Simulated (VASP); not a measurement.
Calculation: PBEsol GGA, VASP's PBE PAW potentials (set 64) (plane waves; VASP).

Input for VASP

### KPOINTS
```
kpoints
0
G
  5 5 8
0 0 0
```

File POSCAR:
```
SiO2
1
    4.1938007887     0.0000000000     0.0000000000
   -0.0000000000     4.1938007887     0.0000000000
    0.0000000000     0.0000000000     2.6842475417
Si O
2 4
Direct
  0.0000000000   0.0000000000   1.0000000000
  0.5000000000   0.5000000000   0.5000000000
  0.3059490038   0.3059490038   1.0000000000
  0.8059490038   0.1940509962   0.5000000000
  0.1940509962   0.8059490038   0.5000000000
  0.6940509962   0.6940509962   0.0000000000
```

**INCAR**
```
! general
SYSTEM   = SiO2
PREC     = Accurate
ENCUT    = 520   ! plane-wave cut-off (eV)
LREAL    = .FALSE.   ! projection in real space or not
LASPH    = .TRUE.

! electronic loop
EDIFF    = 1E-8   ! SCF stop (eV)
NELM     = 100
ALGO     = Normal

! smearing
ISMEAR   = 0
SIGMA    = 0.01

! functional
GGA      = PS

! ions
IBRION   = 8
NSW      = 1   ! most ionic steps

! output
LWAVE    = .FALSE.
LCHARG   = .FALSE.

! other
LEPSILON = .TRUE.
```

POTCAR, in this order: Si O (PBE.64 set). Program: vasp_std.

What VASP printed:

File OSZICAR:
```
...
RMM:   4    -0.329806464856E+00   -0.92626E-02   -0.34295E-03  3158   0.438E-01    0.148E-01
RMM:   5    -0.335521265200E+00   -0.57148E-02   -0.31521E-04  3172   0.135E-01    0.299E-02
RMM:   6    -0.336161771593E+00   -0.64051E-03   -0.45904E-05  3051   0.460E-02    0.418E-03
RMM:   7    -0.336260845443E+00   -0.99074E-04   -0.17983E-06  3202   0.857E-03    0.262E-03
RMM:   8    -0.336298239273E+00   -0.37394E-04   -0.71702E-07  3191   0.329E-03    0.309E-04
RMM:   9    -0.336300260731E+00   -0.20215E-05   -0.62281E-07  3113   0.109E-03    0.134E-04
RMM:  10    -0.336301294854E+00   -0.10341E-05   -0.60452E-07  2640   0.698E-04    0.290E-05
RMM:  11    -0.336301323248E+00   -0.28394E-07   -0.62156E-07  2172   0.601E-04    0.109E-05
RMM:  12    -0.336301336790E+00   -0.13542E-07   -0.57835E-07  1352   0.562E-04    0.385E-06
 Linear response to external field, progress :
  Direction:   3
       N       E                     dE             d eps       ncg     rms          rms(c)
RMM:   1    -0.354627954558E+00   -0.35463E+00   -0.10215E+00  1970   0.328E+00
RMM:   2    -0.354444717496E+00    0.18324E-03   -0.68190E-03  1983   0.471E-01    0.107E+00
RMM:   3    -0.346344457460E+00    0.81003E-02   -0.69420E-03  1908   0.564E-01    0.621E-01
RMM:   4    -0.360139259774E+00   -0.13795E-01   -0.11024E-02  2017   0.704E-01    0.623E-02
RMM:   5    -0.361616453285E+00   -0.14772E-02   -0.14218E-04  1998   0.973E-02    0.118E-02
RMM:   6    -0.361855406751E+00   -0.23895E-03   -0.28075E-06  2091   0.133E-02    0.466E-03
RMM:   7    -0.361918552014E+00   -0.63145E-04   -0.40700E-07  2040   0.442E-03    0.319E-04
RMM:   8    -0.361928976002E+00   -0.10424E-04   -0.12484E-07  2094   0.889E-04    0.153E-04
RMM:   9    -0.361929773264E+00   -0.79726E-06   -0.11890E-07  1707   0.574E-04    0.243E-05
RMM:  10    -0.361929522434E+00    0.25083E-06   -0.12862E-07   938   0.433E-04    0.119E-05
RMM:  11    -0.361929557394E+00   -0.34960E-07   -0.12328E-07   850   0.430E-04    0.238E-06
 Linear response DOF=           4
 Linear response progress:
  Degree of freedom:   1/  4
       N       E                     dE             d eps       ncg     rms          rms(c)
RMM:   1    -0.313177225500E-01   -0.31318E-01    0.11727E-01  7619   0.204E+00
RMM:   2    -0.229481967535E-01    0.83695E-02   -0.49075E-03  4388   0.541E-01    0.153E-01
RMM:   3    -0.222016356897E-01    0.74656E-03   -0.63708E-04  4476   0.129E-01    0.984E-02
RMM:   4    -0.217339731030E-01    0.46766E-03   -0.38786E-04  4522   0.135E-01    0.231E-02
RMM:   5    -0.216940969734E-01    0.39876E-04   -0.41256E-05  4546   0.354E-02    0.753E-03
RMM:   6    -0.216918163178E-01    0.22807E-05   -0.18355E-06  4428   0.115E-02    0.138E-03
RMM:   7    -0.216928191899E-01   -0.10029E-05    0.39060E-07  4594   0.256E-03    0.696E-04
RMM:   8    -0.216948233288E-01   -0.20041E-05    0.21917E-07  4501   0.958E-04    0.157E-04
RMM:   9    -0.216950302956E-01   -0.20697E-06    0.16557E-07  4586   0.333E-04    0.489E-05
RMM:  10    -0.216951149857E-01   -0.84690E-07    0.15999E-07  4593   0.153E-04    0.241E-05
RMM:  11    -0.216951030081E-01    0.11978E-07    0.14878E-07  4697   0.123E-04    0.439E-06
RMM:  12    -0.216950920166E-01    0.10992E-07    0.16073E-07  4657   0.103E-04    0.164E-06
RMM:  13    -0.216950874783E-01    0.45383E-08    0.16196E-07  4127   0.984E-05    0.443E-07
RMM:  14    -0.216950907511E-01   -0.32728E-08    0.11230E-07  2878   0.969E-05    0.178E-07
RMM:  15    -0.216950850555E-01    0.56955E-08    0.18474E-07  2712   0.968E-05    0.540E-08
 Linear response progress:
  Degree of freedom:   2/  4
       N       E                     dE             d eps       ncg     rms          rms(c)
RMM:   1    -0.180625728010E-01   -0.18063E-01    0.37322E-02  3956   0.135E+00
RMM:   2    -0.157340166212E-01    0.23286E-02   -0.12508E-03  2966   0.251E-01    0.181E-01
RMM:   3    -0.156673517512E-01    0.66665E-04   -0.11604E-04  2969   0.695E-02    0.107E-01
RMM:   4    -0.157424397332E-01   -0.75088E-04   -0.15609E-04  2972   0.780E-02    0.773E-03
RMM:   5    -0.157112433285E-01    0.31196E-04   -0.36970E-06  2980   0.132E-02    0.201E-03
RMM:   6    -0.157089270011E-01    0.23163E-05   -0.34094E-08  3074   0.174E-03    0.723E-04
RMM:   7    -0.157067338879E-01    0.21931E-05    0.43410E-09  3041   0.712E-04    0.154E-04
RMM:   8    -0.157064137603E-01    0.32013E-06    0.88857E-09  3026   0.191E-04    0.526E-05
RMM:   9    -0.157065359990E-01   -0.12224E-06    0.61445E-09  3093   0.103E-04    0.344E-06
RMM:  10    -0.157065295335E-01    0.64655E-08    0.47708E-09  3022   0.705E-05    0.182E-06
 Linear response progress:
  Degree of freedom:   3/  4
       N       E                     dE             d eps       ncg     rms          rms(c)
RMM:   1    -0.379880535522E+00   -0.37988E+00    0.32792E-01  4900   0.419E+00
RMM:   2    -0.372825053640E+00    0.70555E-02   -0.12680E-02  4339   0.675E-01    0.223E-01
RMM:   3    -0.373981626881E+00   -0.11566E-02   -0.15799E-03  4034   0.240E-01    0.121E-01
RMM:   4    -0.375815481591E+00   -0.18339E-02   -0.11296E-03  4173   0.190E-01    0.337E-02
RMM:   5    -0.375935581237E+00   -0.12010E-03   -0.43095E-05  4512   0.403E-02    0.110E-02
RMM:   6    -0.375978482083E+00   -0.42901E-04   -0.11056E-06  4572   0.804E-03    0.282E-03
RMM:   7    -0.375993639803E+00   -0.15158E-04   -0.84019E-07  4568   0.440E-03    0.909E-04
RMM:   8    -0.375985114006E+00    0.85258E-05   -0.84602E-08  4561   0.193E-03    0.275E-04
RMM:   9    -0.375985286822E+00   -0.17282E-06    0.12536E-09  4619   0.588E-04    0.107E-04
RMM:  10    -0.375985355151E+00   -0.68330E-07    0.16546E-09  4637   0.412E-04    0.265E-05
RMM:  11    -0.375985603779E+00   -0.24863E-06    0.49608E-09  4753   0.336E-04    0.770E-06
RMM:  12    -0.375985555257E+00    0.48522E-07    0.21777E-08  4814   0.305E-04    0.373E-06
RMM:  13    -0.375985580992E+00   -0.25735E-07    0.57781E-08  4687   0.298E-04    0.782E-07
RMM:  14    -0.375985581784E+00   -0.79247E-09    0.46474E-08  4193   0.296E-04    0.345E-07
 Linear response progress:
  Degree of freedom:   4/  4
       N       E                     dE             d eps       ncg     rms          rms(c)
RMM:   1    -0.356416078258E+00   -0.35642E+00    0.37200E-01  4577   0.420E+00
RMM:   2    -0.351102797816E+00    0.53133E-02   -0.10000E-02  4078   0.608E-01    0.221E-01
RMM:   3    -0.352481625239E+00   -0.13788E-02   -0.94305E-04  3593   0.205E-01    0.119E-01
RMM:   4    -0.354729430188E+00   -0.22478E-02   -0.86459E-04  3576   0.198E-01    0.227E-02
RMM:   5    -0.354640759236E+00    0.88671E-04   -0.35921E-05  4176   0.433E-02    0.296E-03
RMM:   6    -0.354672472231E+00   -0.31713E-04   -0.21624E-06  4393   0.609E-03    0.973E-04
RMM:   7    -0.354668594488E+00    0.38777E-05   -0.43698E-07  4395   0.143E-03    0.148E-04
RMM:   8    -0.354669984318E+00   -0.13898E-05   -0.10706E-07  4375   0.499E-04    0.755E-05
RMM:   9    -0.354669850101E+00    0.13422E-06   -0.80865E-08  4196   0.360E-04    0.159E-05
RMM:  10    -0.354670199317E+00   -0.34922E-06   -0.90227E-08  4240   0.315E-04    0.470E-06
RMM:  11    -0.354670147462E+00    0.51855E-07   -0.11108E-07  4427   0.294E-04    0.712E-07
RMM:  12    -0.354670146142E+00    0.13200E-08   -0.14811E-07  3428   0.289E-04    0.285E-07
RMM:  13    -0.354670149405E+00   -0.32630E-08   -0.11027E-07  3080   0.288E-04    0.127E-07
RMM:  14    -0.354670150077E+00   -0.67225E-09   -0.12163E-07  3011   0.288E-04    0.544E-08
 Linear response finished
```

File OUTCAR:
```
------------------------ aborting loop because EDIFF is reached ----------------------------------------

 HEAD OF MICROSCOPIC STATIC DIELECTRIC TENSOR (INDEPENDENT PARTICLE, excluding Hartree and local field effects)
 ------------------------------------------------------
           3.497193     0.000000     0.000000
           0.000000     3.497193     0.000000
           0.000000     0.000000     3.717662
 ------------------------------------------------------

 MACROSCOPIC STATIC DIELECTRIC TENSOR (including local field effects in DFT)
 ------------------------------------------------------
           3.407229     0.000000     0.000000
           0.000000     3.407229     0.000000
           0.000000     0.000000     3.586437
 ------------------------------------------------------

 PIEZOELECTRIC TENSOR (including local field effects)  for field in x, y, z        (e  Angst)
          XX          YY          ZZ          XY          YZ          ZX
  --------------------------------------------------------------------------------
  x     0.00000     0.00000     0.00000     0.00000     0.00000     0.00000
  y     0.00000     0.00000     0.00000     0.00000     0.00000     0.00000
  z     0.00000     0.00000     0.00000     0.00000     0.00000     0.00000

 PIEZOELECTRIC TENSOR (including local field effects)  for field in x, y, z        (C/m^2)
          XX          YY          ZZ          XY          YZ          ZX
  --------------------------------------------------------------------------------
  x     0.00000     0.00000     0.00000     0.00000     0.00000     0.00000
  y     0.00000     0.00000     0.00000     0.00000     0.00000     0.00000
  z     0.00000     0.00000     0.00000     0.00000     0.00000     0.00000

 BORN EFFECTIVE CHARGES (including local field effects) (in |e|, cummulative output)
 ---------------------------------------------------------------------------------
 ion    1
    1     3.79783     0.37722     0.00000
    2     0.37722     3.79783     0.00000
    3     0.00000     0.00000     4.04750
 ion    2
    1     3.79783    -0.37722     0.00000
    2    -0.37722     3.79783     0.00000
    3     0.00000     0.00000     4.04750
 ion    3
    1    -1.89891    -0.57070     0.00000
    2    -0.57070    -1.89891     0.00000
    3     0.00000     0.00000    -2.02375
 ion    4
    1    -1.89891     0.57070     0.00000
    2     0.57070    -1.89891     0.00000
    3     0.00000     0.00000    -2.02375
 ion    5
    1    -1.89891     0.57070     0.00000
    2     0.57070    -1.89891     0.00000
    3     0.00000     0.00000    -2.02375
 ion    6
    1    -1.89891    -0.57070     0.00000
    2    -0.57070    -1.89891     0.00000
    3     0.00000     0.00000    -2.02375

   1 f  =   27.743596 THz   174.318157 2PiTHz  925.426761 cm-1   114.738243 meV
             X         Y         Z           dx          dy          dz
      0.000000  0.000000  0.000000    -0.000000    0.000000    0.000000
      2.096900  2.096900  1.342124     0.000000    0.000000   -0.000000
      1.283089  1.283089  0.000000     0.353553    0.353553    0.000000
      3.379990  0.813811  1.342124    -0.353553    0.353553   -0.000000
      0.813811  3.379990  1.342124     0.353553   -0.353553    0.000000
      2.910712  2.910712  0.000000    -0.353553   -0.353553    0.000000

   2 f  =   24.254655 THz   152.396491 2PiTHz  809.048201 cm-1   100.309147 meV
             X         Y         Z           dx          dy          dz
      0.000000  0.000000  0.000000     0.263943   -0.451068   -0.000000
      2.096900  2.096900  1.342124     0.189100    0.411770   -0.000000
      1.283089  1.283089  0.000000    -0.121665   -0.313955    0.000000
      3.379990  0.813811  1.342124    -0.178387    0.339981   -0.000000
      0.813811  3.379990  1.342124    -0.178387    0.339981    0.000000
      2.910712  2.910712  0.000000    -0.121665   -0.313955    0.000000

   3 f  =   24.254655 THz   152.396491 2PiTHz  809.048201 cm-1   100.309147 meV
             X         Y         Z           dx          dy          dz
      0.000000  0.000000  0.000000     0.411770   -0.189100   -0.000000
      2.096900  2.096900  1.342124    -0.451068   -0.263943    0.000000
      1.283089  1.283089  0.000000     0.339981    0.178387   -0.000000
      3.379990  0.813811  1.342124    -0.313955    0.121665   -0.000000
      0.813811  3.379990  1.342124    -0.313955    0.121665    0.000000
      2.910712  2.910712  0.000000     0.339981    0.178387   -0.000000

   4 f  =   22.355066 THz   140.461025 2PiTHz  745.684748 cm-1    92.453084 meV
             X         Y         Z           dx          dy          dz
      0.000000  0.000000  0.000000     0.000000   -0.000000    0.309791
      2.096900  2.096900  1.342124    -0.000000   -0.000000   -0.309791
      1.283089  1.283089  0.000000     0.000000    0.000000    0.449461
      3.379990  0.813811  1.342124     0.000000   -0.000000   -0.449461
      0.813811  3.379990  1.342124    -0.000000    0.000000   -0.449461
      2.910712  2.910712  0.000000    -0.000000   -0.000000    0.449461

   5 f  =   22.165066 THz   139.267219 2PiTHz  739.347027 cm-1    91.667307 meV
             X         Y         Z           dx          dy          dz
      0.000000  0.000000  0.000000    -0.000000    0.000000   -0.000000
      2.096900  2.096900  1.342124     0.000000   -0.000000    0.000000
      1.283089  1.283089  0.000000     0.353553    0.353553   -0.000000
      3.379990  0.813811  1.342124     0.353553   -0.353553    0.000000
      0.813811  3.379990  1.342124    -0.353553    0.353553    0.000000
      2.910712  2.910712  0.000000    -0.353553   -0.353553   -0.000000

   6 f  =   19.433669 THz   122.105346 2PiTHz  648.237437 cm-1    80.371163 meV
             X         Y         Z           dx          dy          dz
      0.000000  0.000000  0.000000     0.000000   -0.000000    0.516255
      2.096900  2.096900  1.342124    -0.000000    0.000000    0.516255
      1.283089  1.283089  0.000000     0.000000    0.000000   -0.341673
      3.379990  0.813811  1.342124     0.000000   -0.000000   -0.341673
      0.813811  3.379990  1.342124    -0.000000   -0.000000   -0.341673
      2.910712  2.910712  0.000000    -0.000000    0.000000   -0.341673
...
```
(Selected blocks of OUTCAR.)

OUTCAR:
```
 val. band max:        7.9867184162   @ k =   0.0000   0.0000   0.0000

 cond. band min:      13.3025676242   @ k =   0.0000   0.0000   0.0000


 Fermi energy:         8.0728717236

 k-point     1 :       0.0000    0.0000    0.0000
  band No.  band energies     occupation
      1     -14.4437      2.00000
      2     -10.8191      2.00000
      3     -10.8191      2.00000
      4     -10.5795      2.00000
      5      -2.8763      2.00000
      6       1.5689      2.00000
      7       1.5689      2.00000
      8       1.7372      2.00000
      9       2.5690      2.00000
     10       2.8991      2.00000
     11       4.8482      2.00000
     12       4.8482      2.00000
     13       5.4585      2.00000
     14       7.1082      2.00000
     15       7.1082      2.00000
     16       7.9867      2.00000
     17      13.3026      0.00000
     18      14.4191      0.00000
     19      16.1798      0.00000
     20      16.1798      0.00000

 k-point     2 :       0.2000    0.0000    0.0000
  band No.  band energies     occupation
      1     -14.2355      2.00000
      2     -11.6529      2.00000
      3     -10.7144      2.00000
      4     -10.1822      2.00000
      5      -2.5948      2.00000
      6       0.6024      2.00000
      7       1.7024      2.00000
      8       2.4375      2.00000
      9       2.7269      2.00000
     10       3.6160      2.00000
     11       4.4874      2.00000
     12       4.9377      2.00000
     13       5.5107      2.00000
     14       6.2847      2.00000
     15       7.0398      2.00000
     16       7.6772      2.00000
     17      13.9204      0.00000
     18      14.7650      0.00000
     19      16.2916      0.00000
     20      16.2967      0.00000

 k-point     3 :       0.4000    0.0000    0.0000
  band No.  band energies     occupation
      1     -13.6342      2.00000
      2     -12.7184      2.00000
      3     -10.4495      2.00000
      4     -10.1828      2.00000
      5      -1.8391      2.00000
...
```

The compound is SiO2 in the rutile structure, stishovite, a high-pressure form. It was relaxed first.
